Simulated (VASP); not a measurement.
# TmB4 in VASP: further runs

TmB4 is run at these levels: PBE; tasks: single point.

Program: VASP 6.6.1. These are calculated values, not measurements. Logs are shortened: lines on timing, memory, paths and dates and some standing lists are left out, and cuts for length are marked.

## (1) The cell of the first run

It takes space group P6mm (No. 183, hexagonal). The conventional cell has a = 3.414 Å, b = 3.414 Å, c = 5.598 Å, α = 90.00°, β = 90.00°, γ = 120.00°. Within 3.5 Å of Tm (site symmetry 6mm) lie 8 B at 2.65 to 2.95 Å and 6 Tm at 3.41 Å. Within 2.5 Å of B (site symmetry 6mm) lie 6 B at 1.87 Å. Within 2.3 Å of B (site symmetry 2mm) lie 6 B at 1.71 to 1.87 Å.

The cell was built from a structure type or drawn by symmetry, and may not be a known phase.

## (2) Single point, PBE

The input, INCAR:

```
SYSTEM = TmB4
PREC = Accurate
ENCUT = 500
EDIFF = 1E-6
ISMEAR = 0
SIGMA = 0.2
LREAL = .FALSE.
LASPH = .TRUE.
NELM = 200
ALGO = Normal
ISIF = 2
LWAVE = .FALSE.
LCHARG = .FALSE.
GGA = PE
NBANDS = 18
GGA_COMPAT = .FALSE.
LMAXMIX = 6
```

The input, KPOINTS:

```
regular mesh
0
G
  5 5 3
  0 0 0
```

The input, POSCAR:

```
TmB4
1.0
    3.4138573998      0.0000000027      0.0000000000
   -1.7069287022      2.9564872318      0.0000000000
    0.0000000000      0.0000000000      5.5975443541
Tm B
1 4
Direct
    0.6666666667      0.3333333333      0.2904728435
    0.6666666667      0.3333333333      0.8177560591
    0.1666778933      0.8333217302      0.6811402758
    0.1666782698      0.3333561631      0.6811402758
    0.6666438369      0.8333221067      0.6811402758
```

Potentials or basis: VASP PAW PBE potentials, release 64 (Tm_3, B), 4f in core.

The run is started by

```bash
$ cat potpaw_PBE.64/Tm_3/POTCAR potpaw_PBE.64/B/POTCAR > POTCAR
$ mpirun -np 1 vasp_std > vasp.out
```

OUTCAR:

```text
SYSTEM = TmB4
   PREC = Accurate
   ENCUT = 500
   EDIFF = 1E-6
   ISMEAR = 0
   LREAL = .FALSE.
   LASPH = .TRUE.
   NELM = 200
   ISIF = 2
   GGA = PE

 ion  position               nearest neighbor table
   1  0.667  0.333  0.290-   2 2.65   5 2.77   3 2.77   4 2.77   4 2.77   3 2.77   5 2.77   2 2.95

   2  0.667  0.333  0.818-   5 1.87   3 1.87   4 1.87   4 1.87   3 1.87   5 1.87   1 2.65   1 2.95

   3  0.167  0.833  0.681-   5 1.71   4 1.71   5 1.71   4 1.71   2 1.87   2 1.87   1 2.77   1 2.77

   4  0.167  0.333  0.681-   3 1.71   5 1.71   3 1.71   5 1.71   2 1.87   2 1.87   1 2.77   1 2.77

   5  0.667  0.833  0.681-   3 1.71   4 1.71   3 1.71   4 1.71   2 1.87   2 1.87   1 2.77   1 2.77

  LATTYP: Found a hexagonal cell.
 ALAT       =     3.4138573998
 C/A-ratio  =     1.6396538281

  Lattice vectors:

 A1 = (   3.4138573998,   0.0000000027,   0.0000000000)
 A2 = (  -1.7069287022,   2.9564872318,   0.0000000000)
 A3 = (   0.0000000000,   0.0000000000,   5.5975443541)

Analysis of symmetry for initial positions (statically):
=====================================================================
 Subroutine PRICEL returns:
 Original cell was already a primitive cell.

 Routine SETGRP: Setting up the symmetry group for a
 hexagonal supercell.

 Subroutine GETGRP returns: Found  6 space group operations
 (whereof  6 operations were pure point group operations)
 out of a pool of 24 trial point group operations.

The static configuration has the point symmetry C_3v.

Analysis of symmetry for dynamics (positions and initial velocities):
=====================================================================
 Subroutine PRICEL returns:
 Original cell was already a primitive cell.

 Routine SETGRP: Setting up the symmetry group for a
 hexagonal supercell.

 Subroutine GETGRP returns: Found  6 space group operations
 (whereof  6 operations were pure point group operations)
 out of a pool of 24 trial point group operations.

The dynamic configuration has the point symmetry C_3v.

 Subroutine INISYM returns: Found  6 space group operations
 (whereof  6 operations are pure point group operations),
 and found     1 'primitive' translations

----------------------------------------------------------------------------------------

                                     Primitive cell

  volume of cell :      56.4962

  direct lattice vectors                    reciprocal lattice vectors
     3.413857400  0.000000003  0.000000000     0.292923776  0.169119621  0.000000000
    -1.706928702  2.956487232  0.000000000    -0.000000000  0.338239242  0.000000000
     0.000000000  0.000000000  5.597544354     0.000000000  0.000000000  0.178649768

  length of vectors
     3.413857400  3.413857400  5.597544354     0.338239242  0.338239242  0.178649768

  position of ions in fractional coordinates (direct lattice)
     0.666666667  0.333333333  0.290472843
     0.666666667  0.333333333  0.817756059
     0.166677893  0.833321730  0.681140276
     0.166678270  0.333356163  0.681140276
     0.666643837  0.833322107  0.681140276

  ion indices of the primitive-cell ions
   primitive index   ion index
                 1           1
                 2           2
                 3           3
                 4           4
                 5           5

----------------------------------------------------------------------------------------

 KPOINTS: regular mesh

Automatic generation of k-mesh.
 Grid dimensions read from file:
 generate k-points for:    5    5    3

 Generating k-lattice:

  Cartesian coordinates                     Fractional coordinates (reciprocal lattice)
     0.058584755  0.033823924  0.000000000     0.200000000  0.000000000  0.000000000
    -0.000000000  0.067647848  0.000000000    -0.000000000  0.200000000  0.000000000
     0.000000000  0.000000000  0.059549923     0.000000000  0.000000000  0.333333333

  Length of vectors
     0.067647848  0.067647848  0.059549923

  Shift w.r.t. Gamma in fractional coordinates (k-lattice)
     0.000000000  0.000000000  0.000000000

 Subroutine IBZKPT returns following result:
 ===========================================

 Found     12 irreducible k-points:

 Following reciprocal coordinates:
            Coordinates               Weight
  0.000000  0.000000  0.000000      1.000000
  0.200000 -0.000000  0.000000      6.000000
  0.400000  0.000000  0.000000      6.000000
  0.200000  0.200000  0.000000      6.000000
  0.400000  0.200000  0.000000      6.000000
  0.000000  0.000000  0.333333      2.000000
  0.200000 -0.000000  0.333333      6.000000
 -0.000000  0.200000  0.333333      6.000000
  0.400000  0.000000  0.333333      6.000000
  0.000000  0.400000  0.333333      6.000000
  0.200000  0.200000  0.333333     12.000000
  0.400000  0.200000  0.333333     12.000000
   k-points           NKPTS =     12   k-points in BZ     NKDIM =     12   number of bands    NBANDS=     18
   number of dos      NEDOS =    301   number of ions     NIONS =      5
   total plane-waves  NPLWV =  32928
   dimension x,y,z NGX =    28 NGY =   28 NGZ =   42
   dimension x,y,z NGXF=    56 NGYF=   56 NGZF=   84
   ions per type =               1   4
   NGX,Y,Z   is equivalent  to a cutoff of  13.64, 13.64, 12.47 a.u.
   NGXF,Y,Z  is equivalent  to a cutoff of  27.27, 27.27, 24.95 a.u.
 SYSTEM =  TmB4
   PREC   = accura    normal or accurate (medium, high low for compatibility)
   ISTART =      0    job   : 0-new  1-cont  2-samecut
   ICHARG =      2    charge: 1-file 2-atom 10-const
   ISPIN  =      1    spin polarized calculation?
   LNONCOLLINEAR =      F non collinear calculations
   LSORBIT =      F    spin-orbit coupling
   LASPH  =      T    aspherical Exc in radial PAW
   ENCUT  =  500.0 eV  36.75 Ry    6.06 a.u.   6.22  6.22 10.21*2*pi/ulx,y,z
   NELM   =    200;   NELMIN=  2; NELMDL= -5     # of ELM steps
   EDIFF  = 0.1E-05   stopping-criterion for ELM
   LREAL  =      F    real-space projection
   EDIFFG = 0.1E-04   stopping-criterion for IOM
   NSW    =      0    number of steps for IOM
   IBRION =     -1    ionic relax: 0-MD 1-quasi-New 2-CG
   NFREE  =      0    steps in history (QN), initial steepest desc. (CG)
   ISIF   =      2    stress and relaxation
   ISYM   =      2    0-nonsym 1-usesym 2-fastsym
   POTIM  = 0.5000    time-step for ionic-motion
   TEBEG  =    0.0;   TEEND  =   0.0 temperature during run
   PSTRESS=    0.0 pullay stress
   NELECT =      21.0000    total number of electrons
   NUPDOWN=      -1.0000    fix difference up-down
   EMIN   =  10.00;   EMAX   =-10.00  energy-range for DOS
   EFERMI =   0.00;   METHOD = LEGACY
   ISMEAR =     0;   SIGMA  =   0.20  broadening in eV -4-tet -1-fermi 0-gaus
   EFERMI_NEDOS =   21; number of points for ismear=-14 and -15
   IALGO  =     38    algorithm
   IMIX   =      4    mixing-type and parameters
     AMIX     =   0.40;   BMIX     =  1.00
     AMIX_MAG =   1.60;   BMIX_MAG =  1.00
  volume/ion in A,a.u.               =      11.30        76.25
  Fermi-wavevector in a.u.,A,eV,Ry     =   1.177086  2.224370 18.851308  1.385532
  Thomas-Fermi vector in A             =   2.313439
   LORBIT       =      0    0 simple, 1 ext, 2 COOP (PROOUT), +10 PAW based schemes
   GGA     = PE    functional components
   LHFCALC =     F    Hartree Fock is set to
   AEXX    =    0.0000 exact exchange contribution
   IVDW    =     0    specifies the selected vdW correction
   LEPSILON=     F    determine dielectric tensor
   LRPA    =     F    only Hartree local field effects (RPA)
 non-spin polarized calculation
 Gauss-broadening in eV      SIGMA  =   0.20
  energy-cutoff  :      500.00
  volume of cell :       56.50
 maximum number of plane-waves:      1454
 NGX is ok and might be reduce to    28
   NGX = 13   NGY = 13   NGZ = 21

 number of electron      21.0000001 magnetization

 Free energy of the ion-electron system (eV)
  ---------------------------------------------------
  ext. energy  EPLUGINS =         0.00000000
  ---------------------------------------------------
  free energy    TOTEN  =       -29.33019776 eV

  energy without entropy =      -29.30778619  energy(sigma->0) =      -29.31899197

 E-fermi :   5.7681     XC(G=0): -10.9013

 val. band max:        5.5702365807   @ k =   0.4000   0.2000   0.3333
 cond. band min:       5.8474584654   @ k =   0.4000   0.2000   0.0000
 fundamental gap:      0.2772218847
 Fermi energy:         5.7680883953

 k-point     1 :       0.0000    0.0000    0.0000
  band No.  band energies     occupation
      1     -19.8328      2.00000
      2     -19.5096      2.00000
      3     -19.5096      2.00000
      4     -11.0923      2.00000
      5      -3.0329      2.00000
      6      -2.5040      2.00000
[... 10 lines left out ...]
     17       9.0425      0.00000
     18      11.3498      0.00000

 k-point     2 :       0.2000   -0.0000    0.0000
  band No.  band energies     occupation
      1     -19.7983      2.00000
      2     -19.7058      2.00000
      3     -19.5547      2.00000
      4     -10.6018      2.00000
      5      -4.0610      2.00000
      6      -2.4952      2.00000
[... 10 lines left out ...]
     17       9.6034      0.00000
     18      10.9148      0.00000

 k-point     3 :       0.4000    0.0000    0.0000
  band No.  band energies     occupation
      1     -20.0131      2.00000
      2     -19.7356      2.00000
      3     -19.6267      2.00000
      4      -9.1555      2.00000
      5      -6.8247      2.00000
      6      -2.9555      2.00000
[... 10 lines left out ...]
     17      11.4454      0.00000
     18      11.8177      0.00000

 k-point     4 :       0.2000    0.2000    0.0000
  band No.  band energies     occupation
      1     -19.9073      2.00000
      2     -19.7464      2.00000
      3     -19.6660      2.00000
      4      -9.6322      2.00000
      5      -5.2287      2.00000
      6      -4.8176      2.00000
[... 123 lines left out ...]
      4      -9.1081      2.00000
      5      -6.8131      2.00000
      6      -2.9298      2.00000
[... 10 lines left out ...]
     17      10.9568      0.00000
     18      12.0757      0.00000

 k-point    11 :       0.2000    0.2000    0.3333
  band No.  band energies     occupation
      1     -19.9068      2.00000
      2     -19.7509      2.00000
      3     -19.6657      2.00000
      4      -9.5754      2.00000
      5      -5.2372      2.00000
      6      -4.7977      2.00000
[... 10 lines left out ...]
     17      11.5294      0.00000
     18      12.6445      0.00000

 k-point    12 :       0.4000    0.2000    0.3333
  band No.  band energies     occupation
      1     -19.9971      2.00000
      2     -19.7619      2.00000
      3     -19.7206      2.00000
      4      -7.7234      2.00000
      5      -7.6889      2.00000
      6      -5.3944      2.00000
[... 10 lines left out ...]
     17      11.8838      0.00000
     18      13.9203      0.00000

------------------------ aborting loop because EDIFF is reached ----------------------------------------

  FORCE on cell =-STRESS in cart. coord.  units (eV):
  Direction    XX          YY          ZZ          XY          YZ          ZX
  --------------------------------------------------------------------------------------
  -------------------------------------------------------------------------------------
  Total        0.1871273      0.1871273     -0.0748547      0.0000000      0.0000000      0.0000000
  in kB        5.3067509      5.3067509     -2.1228078      0.0000000      0.0000000      0.0000000
  external PRESSURE =       2.8302313 kB  Pullay stress =       0.0000000 kB

 VOLUME and BASIS-vectors are now :
 -----------------------------------------------------------------------------
  energy-cutoff  :      500.00
  volume of cell :       56.50
      direct lattice vectors                 reciprocal lattice vectors
     3.413857400  0.000000003  0.000000000     0.292923776  0.169119621  0.000000000
    -1.706928702  2.956487232  0.000000000    -0.000000000  0.338239242  0.000000000
     0.000000000  0.000000000  5.597544354     0.000000000  0.000000000  0.178649768

 POSITION                                       TOTAL-FORCE (eV/Angst)
 -----------------------------------------------------------------------------------
      1.70693      0.98550      1.62593         0.000000      0.000000     -0.038848
      1.70693      0.98550      4.57743         0.000000      0.000000     -0.065273
     -0.85341      2.46371      3.81271        -0.003138      0.001812      0.034707
      0.00000      0.98556      3.81271         0.000000     -0.003623      0.034707
      0.85341      2.46371      3.81271         0.003138      0.001812      0.034707
 -----------------------------------------------------------------------------------
    total drift:                               -0.000000      0.000000     -0.000331

  FREE ENERGIE OF THE ION-ELECTRON SYSTEM (eV)
  ---------------------------------------------------
  free  energy   TOTEN  =       -29.3301977575 eV

  energy  without entropy=      -29.3077861866  energy(sigma->0) =      -29.31899197
```

Run time: 34 s. Hardware: 1 thread of AMD EPYC 7R43 (Zen 3), shared host; peak memory 0.15 GiB.

Results:

```yaml
Free_energy: -29.3302 eV
Pressure: 0.3 GPa
Largest_force: 0.065 eV/Å
Band_gap_on_the_k_mesh: zero (an odd number of electrons rules out a gap without spin polarisation)
```

Forces in eV/Å, atoms in the order of the input:
```
Tm   0.000  0.000 -0.039
B    0.000  0.000 -0.065
B   -0.003  0.002  0.035
B    0.000 -0.004  0.035
B    0.003  0.002  0.035
```

Caveat: the k points lie up to 0.43 Å⁻¹ apart, too coarse for converged energies and pressures of a metal; spin-orbit coupling is left out, which moves the levels of the heavy elements; the 4f electrons are frozen in the core, so they carry no moment and show no levels. Spin polarisation is off, so any magnetic state and its effect on volume and gap are missing.

## (3) Single point, PBE

The input, INCAR:

```
ALGO = Normal ; EDIFF = 1E-6
ENCUT = 500 ; GGA = PE
GGA_COMPAT = F ; ISIF = 2
ISMEAR = 0 ; LASPH = T
LCHARG = T ; LELF = T
LMAXMIX = 6 ; LREAL = F
LVHAR = T ; LWAVE = F
NBANDS = 18 ; NELM = 200
PREC = Accurate ; SIGMA = 0.2
```

The input, KPOINTS:

```
k-points
0
Gamma
  5 5 3
```

The input, POSCAR:

```
TmB4
1.0
    3.4189328918      0.0000000000      0.0000000000
   -1.7094664459      2.9608827381      0.0000000000
    0.0000000000      0.0000000000      5.5705389433
Tm B
1 4
Direct
    0.0000000000      0.0000000000      0.7814291961
    0.5000763357      0.0000000000      0.1735991080
    0.0000000000      0.5000763357      0.1735991080
    0.4999236643      0.4999236643      0.1735991080
    0.0000000000      0.0000000000      0.3064227400
```

Potentials or basis: VASP PAW PBE potentials, release 64 (Tm_3, B), 4f in core.

The run is started by

```bash
$ cat potpaw_PBE.64/Tm_3/POTCAR potpaw_PBE.64/B/POTCAR > POTCAR
$ mpirun -np 1 vasp_std > vasp.out
```

Wall time 34 s (1 thread of AMD EPYC 7R43 (Zen 3), shared host); peak memory 0.14 GiB.

The run converged. Its results:

- Free energy: -29.3316 eV
- Pressure: 0.2 GPa
- Largest force: 0.004 eV/Å
- Band gap on the k mesh: zero (an odd number of electrons rules out a gap without spin polarisation)

Forces on the atoms (eV/Å):
```
Tm   0.000  0.000 -0.003
B   -0.004  0.000  0.002
B    0.002 -0.003  0.002
B    0.002  0.003  0.002
B    0.000  0.000 -0.002
```

Stress tensor (GPa, compression positive):
```
0.30 0.00 0.00
0.00 0.30 0.00
0.00 0.00 0.04
```

Levels at points of the mesh, in eV from the Fermi level:
```tsv
k point	band 7	band 8	band 9	band 10	band 11	band 12	band 13	band 14
(0.00, 0.00, 0.00)	-7.02	-7.02	-4.14	-0.24	0.37	0.37	1.10	2.71
```

Caveat: the k points lie up to 0.42 Å⁻¹ apart, too coarse for converged energies and pressures of a metal; spin-orbit coupling is left out, which moves the levels of the heavy elements; the 4f electrons are frozen in the core, so they carry no moment and show no levels. Spin polarisation is off, so any magnetic state and its effect on volume and gap are missing.
